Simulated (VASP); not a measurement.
## BeBr2 (space group Ibam): computed properties

Method: PBEsol GGA, VASP's PBE PAW potentials (set 64) (plane waves; VASP).

```yaml
space_group: Ibam (72)
cell: a = 5.732 Å, b = 10.581 Å, c = 5.524 Å, α = β = γ = 90.00°
volume_per_atom: 27.92 Å³/atom
band gap (over mesh and band path): 5.16 eV
smallest direct gap (over mesh and band path): 5.39 eV
band_edge_character: indirect, Σ0-Γ at 0.14 to Γ
density: 3.35 g/cm³
optical Γ-point spectrum: 33, 83, 97, 98, 104, 106, 161, 166, 198, 393, 394, 438, 516, 523, 596 cm⁻¹
```

```xyz
6
Lattice="-2.8658 5.2903 2.7622 2.8658 -5.2903 2.7622 2.8658 5.2903 -2.7622" Properties=species:S:1:pos:R:3 pbc="T T T"
Be     2.8658     5.2903    -1.3811
Be     2.8658     5.2903     1.3811
Br     1.1977     1.1970     0.0000
Br     1.6681     4.0934     2.7622
Br     1.1977    -1.1970     2.7622
Br     1.6681     6.4873     0.0000
```

Without a dispersion term in the relaxation, distances and binding between the weakly bound layers, chains or molecules are unreliable, and so is what depends on them.

The structure comes from a computed database's BeBr2 entry (Ibam); how it stands against other phases isn't given here. It was relaxed first. Symmetry was kept, so distortions that lower it aren't found.
